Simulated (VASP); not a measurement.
Level of theory: LDA (Ceperley-Alder, Perdew-Zunger), VASP's LDA PAW potentials (set 64) (plane waves; VASP).

VASP ran on this input.

KPOINTS:
```
Automatic mesh
0
Gamma
5 5 4
0 0 0
```

### INCAR
```
# general
SYSTEM = Si2N2O
PREC   = Accurate
ENCUT  = 520
LREAL  = .FALSE.
LASPH  = .TRUE.

# electronic loop
EDIFF  = 1E-6
NELM   = 100
ALGO   = Normal

# smearing
ISMEAR = 0
SIGMA  = 0.05

# ions
IBRION = 2
NSW    = 60
ISIF   = 3
EDIFFG = -0.02

# output
LWAVE  = .FALSE.
LCHARG = .FALSE.
```

File POSCAR:
```
Si2N2O
1.0
  4.4340696340  -2.7441494544   0.0000000000
  4.4340696340   2.7441494544   0.0000000000
  0.0000000000   0.0000000000   4.8431336187
Si N O
4 4 2
Cartesian
  1.5707808255  -0.8255703238   3.5320369770
  7.2973584425   0.8255703238   1.1104701677
  7.2973584425  -0.8255703238   3.5320369770
  1.5707808255   0.8255703238   1.1104701677
  1.9447402334  -0.6779877919   1.8644941929
  6.9233990346   0.6779877919   4.2860610023
  6.9233990346  -0.6779877919   1.8644941929
  1.9447402334   0.6779877919   4.2860610023
  4.4340696340   1.5996066130   3.7715480977
  4.4340696340  -1.5996066130   1.3499812883
```

POTCAR, in this order: Si N O (LDA.64 set). Program: vasp_std.

What VASP printed:

OUTCAR:
```
 ion  position               nearest neighbor table
   1  0.328  0.027  0.729-   9 1.62   5 1.72   6 1.72   8 1.72   4 2.93   4 2.93   2 2.95   2 2.95
                             3 3.03   3 3.03   3 3.14
   2  0.672  0.973  0.229-  10 1.62   6 1.72   5 1.72   7 1.72   3 2.93   3 2.93   1 2.95   1 2.95
                             4 3.03   4 3.03   4 3.14
   3  0.973  0.672  0.729-   9 1.62   7 1.72   8 1.72   6 1.72   2 2.93   2 2.93   4 2.95   4 2.95
                             1 3.03   1 3.03   1 3.14
   4  0.027  0.328  0.229-  10 1.62   8 1.72   7 1.72   5 1.72   1 2.93   1 2.93   3 2.95   3 2.95
                             2 3.03   2 3.03   2 3.14
   5  0.343  0.096  0.385-   1 1.72   2 1.72   4 1.72
   6  0.657  0.904  0.885-   2 1.72   1 1.72   3 1.72
   7  0.904  0.657  0.385-   3 1.72   4 1.72   2 1.72
   8  0.096  0.343  0.885-   4 1.72   3 1.72   1 1.72
   9  0.209  0.791  0.779-   1 1.62   3 1.62
  10  0.791  0.209  0.279-   2 1.62   4 1.62
  LATTYP: Found a base centered orthorhombic cell.
 ALAT       =     5.4882989088
 B/A-ratio  =     1.6158265822
 C/A-ratio  =     0.8824471296
 Subroutine PRICEL returns:
 Original cell was already a primitive cell.
 Subroutine GETGRP returns: Found  4 space group operations
The static configuration has the point symmetry C_1h.
 The point group associated with its full space group is C_2v.
The dynamic configuration has the point symmetry C_1h.
...
```

File OSZICAR:
```
       N       E                     dE             d eps       ncg     rms          rms(c)
DAV:   1     0.254324284217E+03    0.25432E+03   -0.24449E+04  1620   0.147E+03
DAV:   2    -0.838020876588E+02   -0.33813E+03   -0.32699E+03  2188   0.307E+02
DAV:   3    -0.101941977941E+03   -0.18140E+02   -0.18074E+02  1944   0.801E+01
DAV:   4    -0.102231154617E+03   -0.28918E+00   -0.28855E+00  2056   0.106E+01
DAV:   5    -0.102236609670E+03   -0.54551E-02   -0.54519E-02  1866   0.144E+00    0.263E+01
DAV:   6    -0.898127343802E+02    0.12424E+02   -0.52128E+01  1872   0.359E+01    0.124E+01
DAV:   7    -0.895712049285E+02    0.24153E+00   -0.18272E+00  2170   0.663E+00    0.516E+00
DAV:   8    -0.894525503823E+02    0.11865E+00   -0.10766E-01  1908   0.209E+00    0.178E+00
DAV:   9    -0.894349696888E+02    0.17581E-01   -0.24380E-02  1944   0.993E-01    0.273E-01
DAV:  10    -0.894352865119E+02   -0.31682E-03   -0.26055E-03  2062   0.349E-01    0.145E-01
DAV:  11    -0.894353704506E+02   -0.83939E-04   -0.28643E-04  1920   0.108E-01    0.505E-02
DAV:  12    -0.894353720879E+02   -0.16373E-05   -0.14496E-04  1930   0.775E-02    0.138E-02
DAV:  13    -0.894353726849E+02   -0.59705E-06   -0.23093E-05  1994   0.366E-02    0.661E-03
DAV:  14    -0.894353725075E+02    0.17740E-06   -0.38321E-06  1864   0.123E-02
   1 F= -.89435373E+02 E0= -.89435373E+02  d E =-.894354E+02
       N       E                     dE             d eps       ncg     rms          rms(c)
DAV:   1    -0.894355412530E+02   -0.16857E-03   -0.61087E-02  1740   0.164E+00    0.112E-01
DAV:   2    -0.894355228510E+02    0.18402E-04   -0.16584E-03  1944   0.272E-01    0.610E-02
DAV:   3    -0.894354550560E+02    0.67795E-04   -0.48471E-04  1914   0.174E-01    0.302E-02
DAV:   4    -0.894354424903E+02    0.12566E-04   -0.75836E-05  1932   0.629E-02    0.164E-02
DAV:   5    -0.894354385471E+02    0.39432E-05   -0.28491E-05  1908   0.321E-02    0.275E-03
DAV:   6    -0.894354385580E+02   -0.10942E-07   -0.17161E-06  1220   0.853E-03
   2 F= -.89435439E+02 E0= -.89435439E+02  d E =-.660505E-04
       N       E                     dE             d eps       ncg     rms          rms(c)
DAV:   1    -0.894355103959E+02   -0.71849E-04   -0.96852E-03  1704   0.654E-01    0.450E-02
DAV:   2    -0.894355065118E+02    0.38841E-05   -0.26162E-04  1944   0.108E-01    0.245E-02
DAV:   3    -0.894354956876E+02    0.10824E-04   -0.81371E-05  1914   0.710E-02    0.123E-02
DAV:   4    -0.894354935719E+02    0.21156E-05   -0.12739E-05  1896   0.259E-02    0.665E-03
DAV:   5    -0.894354929289E+02    0.64303E-06   -0.48686E-06  1800   0.133E-02
   3 F= -.89435493E+02 E0= -.89435493E+02  d E =-.120421E-03
       N       E                     dE             d eps       ncg     rms          rms(c)
DAV:   1    -0.894356460604E+02   -0.15249E-03   -0.40465E-02  1656   0.132E+00    0.583E-02
DAV:   2    -0.894356493901E+02   -0.33297E-05   -0.82116E-04  1944   0.179E-01    0.266E-02
DAV:   3    -0.894356361221E+02    0.13268E-04   -0.49695E-05  1954   0.482E-02    0.141E-02
DAV:   4    -0.894356321177E+02    0.40044E-05   -0.13769E-05  1926   0.253E-02    0.582E-03
DAV:   5    -0.894356312981E+02    0.81964E-06   -0.21161E-06  1420   0.127E-02
   4 F= -.89435631E+02 E0= -.89435631E+02  d E =-.138369E-03
```

**OUTCAR**
```
------------------------ aborting loop because EDIFF is reached ----------------------------------------
  FORCE on cell =-STRESS in cart. coord.  units (eV):
  Direction    XX          YY          ZZ          XY          YZ          ZX
  --------------------------------------------------------------------------------------
  Total        0.0008998      0.0535736      0.0106546      0.0000000      0.0000000      0.0000000
  in kB        0.0122382      0.7286548      0.1449135      0.0000000      0.0000000      0.0000000
  external PRESSURE =       0.2952688 kB  Pullay stress =       0.0000000 kB
  volume of cell :      117.80
      direct lattice vectors                 reciprocal lattice vectors
     4.435854064 -2.743903111  0.000000000     0.112717865 -0.182222178  0.000000000
     4.435854064  2.743903111  0.000000000     0.112717865  0.182222178  0.000000000
     0.000000000  0.000000000  4.839086101     0.000000000  0.000000000  0.206650590
  FREE ENERGIE OF THE ION-ELECTRON SYSTEM (eV)
  ---------------------------------------------------
  free  energy   TOTEN  =       -89.4356312981 eV

  energy  without entropy=      -89.4356312981  energy(sigma->0) =      -89.43563130

 reached required accuracy - stopping structural energy minimisation
```
(Selected blocks of OUTCAR.)

### CONTCAR
```
Si2N2O
   1.00000000000000
     4.4358540639147499   -2.7439031107740006    0.0000000000000000
     4.4358540639147499    2.7439031107740006    0.0000000000000000
     0.0000000000000000    0.0000000000000000    4.8390861009425308
  Si              N               O
     4     4     2
Direct
     0.3276224570107419    0.0265935263301408    0.7292501911483339
     0.6723775429892580    0.9734064736698592    0.2292501911483339
     0.9734064736698592    0.6723775429892580    0.7292501911483339
     0.0265935263301408    0.3276224570107419    0.2292501911483339
     0.3428711010320505    0.0958464116472291    0.3847419971853605
     0.6571288989679495    0.9041535883527709    0.8847419971853604
     0.9041535883527709    0.6571288989679495    0.3847419971853605
     0.0958464116472291    0.3428711010320505    0.8847419971853604
     0.2085581978197565    0.7914418021802435    0.7792856233326098
     0.7914418021802435    0.2085581978197565    0.2792856233326096
```

The structure comes from a computed database's Si2N2O entry (Cmc2_1), a phase known from measurement. This run relaxes it. Symmetry was kept, so distortions that lower it aren't found. The start is the result of an earlier pass.
